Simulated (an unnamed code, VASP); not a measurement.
**Cross-check of Zr2CO2 (twisted Zr2CO2 MXene bilayer, 21.79 deg) between VASP and the unnamed code**

Aim: how closely do two programs agree when they are given the same cell, functional and k mesh? The cell is taken from a series of runs on this material, whose earlier steps may have relaxed, scaled, displaced or heated it; both programs get it as it stands.

Main program and level: unnamed code; plane waves, with VASP 6.6.1 beside it; LDA.

### Step 1. Starting point

The cell holds 70 atoms: 14 C, 28 Zr and 28 O. Its edges and angles: a = 8.757 Å, b = 8.757 Å, c = 28.110 Å, α = 90.0°, β = 90.0°, γ = 120.0°. It derives from Zr2CO2 (Zr2CO2 MXene). As first built, before any earlier steps moved the atoms or strained the cell (in the runner's words): Zr2CO2 MXene (a = 3.31 A) under Zr2CO2 MXene (a = 3.31 A), bilayer, commensurate cell of 7 unit cells a layer, twist 21.79 deg; facing atoms 2.91 A apart;; flat layers, displaced by a Gaussian of 0.01 A. Vacuum lies along c.

### Step 2. The unnamed code: single point, LDA

The unnamed code runs on its default PAW (the set named soft_2) files.

A single point takes one fixed geometry, so differences don't come from the geometry; what else differs is listed under the comparison.

input.yaml

```yaml
crystal:
  lattice:
    - [8.7574, 0.0, 0.0]
    - [-4.3787, 7.58413, 0.0]
    - [0.0, 0.0, 28.11]
  atoms:
    - { symbol: C, position: [0.99919, 0.99966, 0.37139] }
    - { symbol: Zr, position: [0.19009, 0.23754, 0.42034] }
    - { symbol: Zr, position: [0.23713, 0.04725, 0.32246] }
    - { symbol: O, position: [0.23745, 0.04585, 0.45125] }
    - { symbol: O, position: [0.18965, 0.23766, 0.29135] }
    - { symbol: C, position: [0.14217, 0.42842, 0.37113] }
    - { symbol: Zr, position: [0.33255, 0.66635, 0.41978] }
    - { symbol: Zr, position: [0.37999, 0.47576, 0.32226] }
    - { symbol: O, position: [0.37975, 0.47546, 0.45102] }
    - { symbol: O, position: [0.33248, 0.66631, 0.29121] }
    - { symbol: C, position: [0.28494, 0.85668, 0.37114] }
    - { symbol: Zr, position: [0.47542, 0.09453, 0.41982] }
    - { symbol: Zr, position: [0.52302, 0.9044, 0.32224] }
    - { symbol: O, position: [0.52353, 0.9045, 0.45101] }
    - { symbol: O, position: [0.47541, 0.09505, 0.29131] }
    - { symbol: C, position: [0.4275, 0.28508, 0.3712] }
    - { symbol: Zr, position: [0.61784, 0.52349, 0.41983] }
    - { symbol: Zr, position: [0.66587, 0.33303, 0.32221] }
    - { symbol: O, position: [0.66582, 0.33292, 0.45039] }
    - { symbol: O, position: [0.6182, 0.5233, 0.29131] }
    - { symbol: C, position: [0.57045, 0.71393, 0.37112] }
    - { symbol: Zr, position: [0.76131, 0.95264, 0.4203] }
    - { symbol: Zr, position: [0.80882, 0.76171, 0.32242] }
    - { symbol: O, position: [0.8072, 0.76148, 0.45125] }
    - { symbol: O, position: [0.76122, 0.95215, 0.29134] }
    - { symbol: C, position: [0.71374, 0.14255, 0.37119] }
    - { symbol: Zr, position: [0.90437, 0.381, 0.41984] }
    - { symbol: Zr, position: [0.95158, 0.19003, 0.32243] }
    - { symbol: O, position: [0.95295, 0.19162, 0.45124] }
    - { symbol: O, position: [0.90378, 0.38065, 0.2913] }
    - { symbol: C, position: [0.85631, 0.57132, 0.3712] }
    - { symbol: Zr, position: [0.0462, 0.80878, 0.42036] }
    - { symbol: Zr, position: [0.09443, 0.61881, 0.32228] }
    - { symbol: O, position: [0.09442, 0.61909, 0.45103] }
    - { symbol: O, position: [0.04677, 0.80924, 0.29135] }
    - { symbol: C, position: [0.1433, 0.71401, 0.6288] }
    - { symbol: Zr, position: [0.38117, 0.90449, 0.67764] }
    - { symbol: Zr, position: [0.33366, 0.66643, 0.5801] }
    - { symbol: O, position: [0.33361, 0.66643, 0.70871] }
    - { symbol: O, position: [0.38082, 0.90453, 0.5489] }
    - { symbol: C, position: [0.00038, 0.99976, 0.62854] }
    - { symbol: Zr, position: [0.23826, 0.19011, 0.67746] }
    - { symbol: Zr, position: [0.19112, 0.95269, 0.5796] }
    - { symbol: O, position: [0.19081, 0.95226, 0.70858] }
    - { symbol: O, position: [0.23849, 0.19174, 0.54868] }
    - { symbol: C, position: [0.28603, 0.42844, 0.62879] }
    - { symbol: Zr, position: [0.52413, 0.61888, 0.67764] }
    - { symbol: Zr, position: [0.4765, 0.38106, 0.58008] }
    - { symbol: O, position: [0.47656, 0.38067, 0.70862] }
    - { symbol: O, position: [0.52461, 0.61917, 0.54889] }
    - { symbol: C, position: [0.57157, 0.85673, 0.62879] }
    - { symbol: Zr, position: [0.80992, 0.0473, 0.67749] }
    - { symbol: Zr, position: [0.76246, 0.80882, 0.57959] }
    - { symbol: O, position: [0.76232, 0.80931, 0.70858] }
    - { symbol: O, position: [0.80841, 0.04598, 0.54869] }
    - { symbol: C, position: [0.42859, 0.14262, 0.62873] }
    - { symbol: Zr, position: [0.66695, 0.3331, 0.67774] }
    - { symbol: Zr, position: [0.619, 0.09459, 0.58008] }
    - { symbol: O, position: [0.61932, 0.09508, 0.70862] }
    - { symbol: O, position: [0.66708, 0.33306, 0.54954] }
    - { symbol: C, position: [0.71489, 0.5714, 0.62873] }
    - { symbol: Zr, position: [0.95274, 0.76179, 0.67753] }
    - { symbol: Zr, position: [0.9055, 0.52354, 0.58012] }
    - { symbol: O, position: [0.90498, 0.52346, 0.70864] }
    - { symbol: O, position: [0.95411, 0.76151, 0.54868] }
    - { symbol: C, position: [0.85754, 0.28524, 0.62874] }
    - { symbol: Zr, position: [0.0956, 0.47584, 0.67766] }
    - { symbol: Zr, position: [0.04732, 0.23761, 0.57961] }
    - { symbol: O, position: [0.04793, 0.23774, 0.70858] }
    - { symbol: O, position: [0.09551, 0.47545, 0.54891] }
kpoints:
  mp_grid: { grid: [3, 3, 1] }
hamiltonian:
  xc: lda
scf:
  occupations: { method: fixed }
output:
  forces: true
  populations: true
  dos:
    method: { smearing: { sigma: 0.1 } }
    de: 0.1
    projected:
      site_lists:
        C: [C]
        O: [O]
        Zr: [Zr]
        layer_1: [0, 1, 2, 3, 4, 5, 6, 7, 8, 9, 10, 11, 12, 13, 14, 15, 16, 17, 18, 19, 20, 21, 22, 23, 24, 25, 26, 27, 28, 29, 30, 31, 32, 33, 34]
        layer_2: [35, 36, 37, 38, 39, 40, 41, 42, 43, 44, 45, 46, 47, 48, 49, 50, 51, 52, 53, 54, 55, 56, 57, 58, 59, 60, 61, 62, 63, 64, 65, 66, 67, 68, 69]
  eigenvalues: true
  write_density: true
  write_potential: true
  volumetric_format: npy
```

The run is started by

```bash
$ dft run input.yaml --threads 8 --pin off --max-ram 15872MiB --backend cpu --events-out ev --progress --plain --runs-dir out
```

Numbers of over 12 decimals in the logs are rounded to 6 here.

What it wrote:

```text
Engine: dft, aarch64-unknown-linux-gnu
Pseudopotentials: kind: paw
Pseudopotential: C, paw, valence charge 4, recommended cutoff 420 eV (normal), C.paw
Pseudopotential: Zr, paw, valence charge 12, recommended cutoff 420 eV (normal), Zr.paw
Pseudopotential: O, paw, valence charge 6, recommended cutoff 420 eV (normal), O.paw
Functional definition: SPW92
  exchange = slater_x
  correlation = pw_c
Crystal: 70 atoms, lattice volume = 1866.989 Å³
Basis set: ecut = 420 eV, 36555 PW (Γ)
Bands: 350, of which v1, the nominal top of the filled ones, is band 280 counted from 1 (279 counted from 0)
Symmetry: 1 space group operations
Space group: P1 (ITA 1), of the structure as read, at distance tolerance 1.2e-4 Å
k-points: 5 of 9 (time reversal used)
Non-local potential: C, projectors of the file, l = 0: 2, l = 1: 2, l = 2: 1
Non-local potential: Zr, projectors of the file, l = 0: 3, l = 1: 2, l = 2: 2, l = 3: 2
Non-local potential: O, projectors of the file, l = 0: 2, l = 1: 2, l = 2: 1
PAW form: soft (Blöchl's): semilocal exchange-correlation on the pseudo side does not see the compensation charge
PAW frozen core: C, regenerated for the run's functional, and the local potential with it (the file was generated under x = pbe(κ = 0.804, μ = 0.219515), c = pbe(β = 0.066725))
PAW frozen core: Zr, regenerated for the run's functional, and the local potential with it (the file was generated under x = pbe(κ = 0.804, μ = 0.219515), c = pbe(β = 0.066725))
PAW frozen core: O, regenerated for the run's functional, and the local potential with it (the file was generated under x = pbe(κ = 0.804, μ = 0.219515), c = pbe(β = 0.066725))
PAW one-centre angular grid: C, 110 points (default); XC on 64 Gauss nodes
PAW one-centre angular grid: Zr, 590 points (default); XC on 64 Gauss nodes
PAW one-centre angular grid: O, 110 points (default); XC on 64 Gauss nodes
Initial density: superposition of atomic densities (neutral atoms: chi_scale 0, normalization atom), corrected by the library's trained network
Initial wavefunctions: pseudopotential atomic-orbital guess
Functional: x = slater, c = lda
SCF iter   1: F=—  HF=-133206.172464 eV  |F-HF|=—  |Δ(HF+E_count)|=         —  Δρ=1.07e-2  dr2=2.33e0  ethr=1.77e-3  ⟨swp⟩=4.8  Hψ=6644  notcnv=0  defer=304
preconditioner: auto → Resta (q_TF=auto, 2.232 Å⁻¹)  ε∞=3.8  [insulator: Δε(μ)=1.151 eV  Ē_g=9.371 eV  n_scr=336 (ndim 8)  ℏωp=15.8 eV  f_vac=0.497  ε∞_Penn≈3.8  vacuum switching on, ρ_ref=6.4e-3 e/Å³]
SCF iter   2: F=—  HF=-133205.851847 eV  |F-HF|=—  |Δ(HF+E_count)|=   3.21e-1  Δρ=6.11e-3  dr2=5.95e-1  ethr=4.15e-4  ⟨swp⟩=2.0  Hψ=2890  notcnv=0  defer=315
SCF iter   3: F=—  HF=-133205.743178 eV  |F-HF|=—  |Δ(HF+E_count)|=   1.09e-1  Δρ=1.86e-3  dr2=3.54e-2  ethr=1.06e-4  ⟨swp⟩=2.0  Hψ=2303  notcnv=0  defer=332
SCF iter   4: F=—  HF=-133205.741540 eV  |F-HF|=—  |Δ(HF+E_count)|=   1.64e-3  Δρ=7.04e-4  dr2=2.12e-2  ethr=6.33e-6  ⟨swp⟩=3.4  Hψ=2864  notcnv=0  defer=339
SCF iter   5: F=—  HF=-133205.739281 eV  |F-HF|=—  |Δ(HF+E_count)|=   2.26e-3  Δρ=2.21e-4  dr2=9.76e-4  ethr=3.79e-6  ⟨swp⟩=2.0  Hψ=2034  notcnv=0  defer=339
SCF iter   6: F=—  HF=-133205.739244 eV  |F-HF|=—  |Δ(HF+E_count)|=   3.73e-5  Δρ=6.63e-5  dr2=7.07e-5  ethr=1.74e-7  ⟨swp⟩=2.0  Hψ=2284  notcnv=0  defer=326
SCF iter   7: F=—  HF=-133205.741729 eV  |F-HF|=—  |Δ(HF+E_count)|=   2.49e-3  Δρ=4.90e-5  dr2=4.46e-5  ethr=1.26e-8  ⟨swp⟩=3.2  Hψ=3905  notcnv=0  defer=309
SCF iter   8: F=—  HF=-133205.741722 eV  |F-HF|=—  |Δ(HF+E_count)|=   7.10e-6  Δρ=9.49e-6  dr2=1.86e-6  ethr=7.96e-9  ⟨swp⟩=2.0  Hψ=2277  notcnv=0  defer=309
SCF iter   9: F=—  HF=-133205.741722 eV  |F-HF|=—  |Δ(HF+E_count)|=   3.81e-8  Δρ=4.49e-6  dr2=4.74e-7  ethr=3.32e-10  ⟨swp⟩=2.0  Hψ=2284  notcnv=0  defer=309
SCF iter  10: F=-133205.741722 eV  HF=-133205.741722 eV  |F-HF|=1.86e-8  |Δ(HF+E_count)|=   1.20e-8  Δρ=1.60e-6  dr2=6.82e-8  ethr=1.79e-11  ⟨swp⟩=21.6  Hψ=17003  notcnv=0
SCF 1 converged in 10 iterations: F = -133205.741722 eV  dr2 = 6.82e-8
  greatest PAW one-centre occupation: 0.997 electrons in one spin orbital (limit 2), on the Zr atom at site 11 (counted from 0), in its partial waves of l = 0
[...]
k-point 2: bands = [... 276 lower, 2.1758, 2.2519, 2.5117, 2.5341, 4.1951, 4.1990, 4.2391, 4.2766, ... 66 higher]
  k-point 4: bands = [... 276 lower, 2.1758, 2.2517, 2.5116, 2.5340, 4.1949, 4.1991, 4.2390, 4.2765, ... 66 higher]
--- Löwdin populations: 70 sites ---
  site symbol       q [e]
     0      C      4.8704
     1     Zr     10.8836
     2     Zr     10.8752
     3      O      6.6055
     4      O      6.6081
     5      C      4.8672
     6     Zr     10.8894
     7     Zr     10.8734
     8      O      6.6024
     9      O      6.6088
    10      C      4.8672
    11     Zr     10.8891
    12     Zr     10.8732
    13      O      6.6024
    14      O      6.6086
    15      C      4.8685
    16     Zr     10.8888
    17     Zr     10.8722
    18      O      6.5977
    19      O      6.6086
    20      C      4.8672
    21     Zr     10.8841
    22     Zr     10.8747
    23      O      6.6056
[...]
62     Zr     10.8892
    63      O      6.6087
    64      O      6.6055
    65      C      4.8685
    66     Zr     10.8735
    67     Zr     10.8841
    68      O      6.6082
    69      O      6.6024
  spilling = 0.003990 (of n_electrons = 560.000000)
```

Elapsed: 3 min, on 8 threads of Arm Neoverse V1, shared host; peak memory 12 GiB.

### Step 3. VASP: single point, LDA

The same cell, functional (in two slightly different forms) and mesh now go to VASP, with its own data sets.

Lines of VASP's logs that name or quote its potential files are left out.

INCAR

```
SYSTEM = Zr2CO2
PREC = Accurate
ENCUT = 520
EDIFF = 1E-06
NELM = 120
ISMEAR = 0
SIGMA = 0.01
LREAL = Auto
ALGO = Normal
GGA = PW92
NBANDS = 336
LASPH = .TRUE.
LORBIT = 11
LWAVE = .FALSE.
LCHARG = .FALSE.
ISIF = 2
GGA_COMPAT = .FALSE.
EFERMI = MIDGAP
KPAR = 4
```

POSCAR

```
Zr2CO2
1.0
    8.7574000000      0.0000000000      0.0000000000
   -4.3787000000      7.5841300000      0.0000000000
    0.0000000000      0.0000000000     28.1100000000
C Zr O
14 28 28
Direct
    0.9991900000      0.9996600000      0.3713900000
    0.1421700000      0.4284200000      0.3711300000
    0.2849400000      0.8566800000      0.3711400000
    0.4275000000      0.2850800000      0.3712000000
    0.5704500000      0.7139300000      0.3711200000
    0.7137400000      0.1425500000      0.3711900000
    0.8563100000      0.5713200000      0.3712000000
    0.1433000000      0.7140100000      0.6288000000
    0.0003800000      0.9997600000      0.6285400000
    0.2860300000      0.4284400000      0.6287900000
    0.5715700000      0.8567300000      0.6287900000
    0.4285900000      0.1426200000      0.6287300000
    0.7148900000      0.5714000000      0.6287300000
    0.8575400000      0.2852400000      0.6287400000
    0.1900900000      0.2375400000      0.4203400000
    0.2371300000      0.0472500000      0.3224600000
    0.3325500000      0.6663500000      0.4197800000
    0.3799900000      0.4757600000      0.3222600000
    0.4754200000      0.0945300000      0.4198200000
    0.5230200000      0.9044000000      0.3222400000
    0.6178400000      0.5234900000      0.4198300000
    0.6658700000      0.3330300000      0.3222100000
    0.7613100000      0.9526400000      0.4203000000
    0.8088200000      0.7617100000      0.3224200000
    0.9043700000      0.3810000000      0.4198400000
    0.9515800000      0.1900300000      0.3224300000
    0.0462000000      0.8087800000      0.4203600000
    0.0944300000      0.6188100000      0.3222800000
    0.3811700000      0.9044900000      0.6776400000
    0.3336600000      0.6664300000      0.5801000000
    0.2382600000      0.1901100000      0.6774600000
    0.1911200000      0.9526900000      0.5796000000
    0.5241300000      0.6188800000      0.6776400000
    0.4765000000      0.3810600000      0.5800800000
    0.8099200000      0.0473000000      0.6774900000
    0.7624600000      0.8088200000      0.5795900000
    0.6669500000      0.3331000000      0.6777400000
    0.6190000000      0.0945900000      0.5800800000
    0.9527400000      0.7617900000      0.6775300000
    0.9055000000      0.5235400000      0.5801200000
    0.0956000000      0.4758400000      0.6776600000
    0.0473200000      0.2376100000      0.5796100000
    0.2374500000      0.0458500000      0.4512500000
    0.1896500000      0.2376600000      0.2913500000
    0.3797500000      0.4754600000      0.4510200000
    0.3324800000      0.6663100000      0.2912100000
    0.5235300000      0.9045000000      0.4510100000
    0.4754100000      0.0950500000      0.2913100000
    0.6658200000      0.3329200000      0.4503900000
    0.6182000000      0.5233000000      0.2913100000
    0.8072000000      0.7614800000      0.4512500000
    0.7612200000      0.9521500000      0.2913400000
    0.9529500000      0.1916200000      0.4512400000
    0.9037800000      0.3806500000      0.2913000000
    0.0944200000      0.6190900000      0.4510300000
    0.0467700000      0.8092400000      0.2913500000
    0.3336100000      0.6664300000      0.7087100000
    0.3808200000      0.9045300000      0.5489000000
    0.1908100000      0.9522600000      0.7085800000
    0.2384900000      0.1917400000      0.5486800000
    0.4765600000      0.3806700000      0.7086200000
    0.5246100000      0.6191700000      0.5488900000
    0.7623200000      0.8093100000      0.7085800000
    0.8084100000      0.0459800000      0.5486900000
    0.6193200000      0.0950800000      0.7086200000
    0.6670800000      0.3330600000      0.5495400000
    0.9049800000      0.5234600000      0.7086400000
    0.9541100000      0.7615100000      0.5486800000
    0.0479300000      0.2377400000      0.7085800000
    0.0955100000      0.4754500000      0.5489100000
```

KPOINTS

```
Automatic mesh
0
Gamma
3 3 1
0 0 0
```

PAW data sets: C, Zr_sv and O (LDA family, release 64).

The run is started by

```bash
$ mpirun -np 8 vasp_std
```

What it wrote:

```text
[banner, memory and clock lines left out]
running    8 mpi-ranks, on    1 nodes
[...]
|                                                                             |
|           W    W    AA    RRRRR   N    N  II  N    N   GGGG   !!!           |
|           W    W   A  A   R    R  NN   N  II  NN   N  G    G  !!!           |
|           W    W  A    A  R    R  N N  N  II  N N  N  G       !!!           |
|           W WW W  AAAAAA  RRRRR   N  N N  II  N  N N  G  GGG   !            |
|           WW  WW  A    A  R   R   N   NN  II  N   NN  G    G                |
|           W    W  A    A  R    R  N    N  II  N    N   GGGG   !!!           |
|                                                                             |
|     For optimal performance we recommend to set                             |
|       NCORE = 2 up to number-of-cores-per-socket                            |
|     NCORE specifies how many cores store one orbital (NPAR=cpu/NCORE).      |
|     This setting can greatly improve the performance of VASP for DFT.       |
[...]
|                                                                             |
|     You enforced a specific xc type in the INCAR file but a different       |
|     [... a line on the potential file left out ...]
|     I HOPE YOU KNOW WHAT YOU ARE DOING!                                     |
|                                                                             |

 LDA part: xc-table for (Slater(with rela. corr.)+PW92), standard interpolation
 POSCAR, INCAR and KPOINTS ok, starting setup
[...]
entering main loop
       N       E                     dE             d eps       ncg     rms          rms(c)
DAV:   1     0.637731820863E+04    0.63773E+04   -0.28735E+05  3632   0.154E+03
DAV:   2    -0.107728292109E+03   -0.64850E+04   -0.62988E+04  4088   0.459E+02
DAV:   3    -0.780206006393E+03   -0.67248E+03   -0.66500E+03  4224   0.135E+02
DAV:   4    -0.850222588405E+03   -0.70017E+02   -0.69922E+02  5944   0.377E+01
[...]
DAV:  25    -0.720734459271E+03   -0.74619E-05   -0.15218E-07  2312   0.529E-04    0.330E-04
DAV:  26    -0.720734461105E+03   -0.18338E-05   -0.39181E-08  2136   0.353E-04    0.198E-04
DAV:  27    -0.720734462000E+03   -0.89574E-06    0.21148E-09  2120   0.231E-04
   1 F= -.72073446E+03 E0= -.72073446E+03  d E =0.000000E+00
```

Parts of OUTCAR (step 3):

```text
 POSITION                                       TOTAL-FORCE (eV/Angst)
 -----------------------------------------------------------------------------------
      4.37310      7.58155     10.43977         0.001286     -0.000196     -0.019359
     -0.63088      3.24919     10.43246         0.018788     -0.003448      0.008984
     -1.25581      6.49717     10.43275         0.002305     -0.003660      0.005385
      2.49551      2.16208     10.43443        -0.010492      0.003040     -0.000969
      1.86957      5.41454     10.43218         0.006116      0.009164      0.008854
      5.62632      1.08112     10.43415         0.018242     -0.007090     -0.012701
      4.99741      4.33297     10.43443         0.006330      0.017938     -0.004395
     -1.87150      5.41514     17.67557        -0.001617      0.008829     -0.011819
     -4.37432      7.58231     17.66826        -0.008265     -0.006253      0.018663
      0.62887      3.24934     17.67529        -0.008129      0.006411     -0.006302
      1.25410      6.49755     17.67529         0.002651     -0.001629     -0.008534
      3.12884      1.08165     17.67360        -0.004485     -0.006497      0.007551
      3.75859      4.33357     17.67360        -0.008043      0.015505      0.012101
      6.26084      2.16330     17.67388         0.001307     -0.010597      0.007209
[...]
-----------------------------------------------------------------------------------
    total drift:                                0.020129      0.036740      0.025720

  FREE ENERGIE OF THE ION-ELECTRON SYSTEM (eV)
  ---------------------------------------------------
  free  energy   TOTEN  =      -720.7344620004 eV

  energy  without entropy=     -720.7344620004  energy(sigma->0) =     -720.73446200
```

### Step 4. Differences

Known differences besides the potentials themselves: fixed occupations in the unnamed code, narrow Gaussian smearing in VASP; the cutoff is 420 eV in the unnamed code and 520 eV in VASP (PREC = Accurate, projectors in real space); VASP's log shows a relativistic correction to its local exchange, the unnamed code's none. Total energies have different zeros and are not compared.

Both answers:

| quantity | unnamed code | VASP | difference |
| --- | --- | --- | --- |
| gap on the k mesh (eV) | 1.134 | 1.131 | +0.003 |

The largest component of a force difference here is 33 meV/Å. A gap on the mesh is an upper bound, since the band edges may lie between its points. Where the cell holds vacuum, a pressure given here is an average over it and none of the material.

### Step 5. What came out

* difference in gap on the k mesh (single point, LDA): 0.0031 eV
* r.m.s. force difference (single point, LDA): 11 meV/Å

**Reading.** The r.m.s. force difference is 11 meV/Å (single point, LDA), within the 12 meV/Å picked in this series as the mark of a large difference. How closely two codes agree says nothing of how well the functional describes the real material.

[Lines on the potential files, build, host, timing and source positions are cut from VASP's logs without a mark.]

[Logs are printed without paths, hosts, clocks, repeated set-up lines and the standing remarks that a program may print on its own settings, such as how far it seeks lower states.]

[Hosts, paths, dates, database ids (printed as entryN), source tags and the programs' standing remarks are cut or masked in the printed files.]

[VASP runs that did not converge can be left out without a line of their own.]
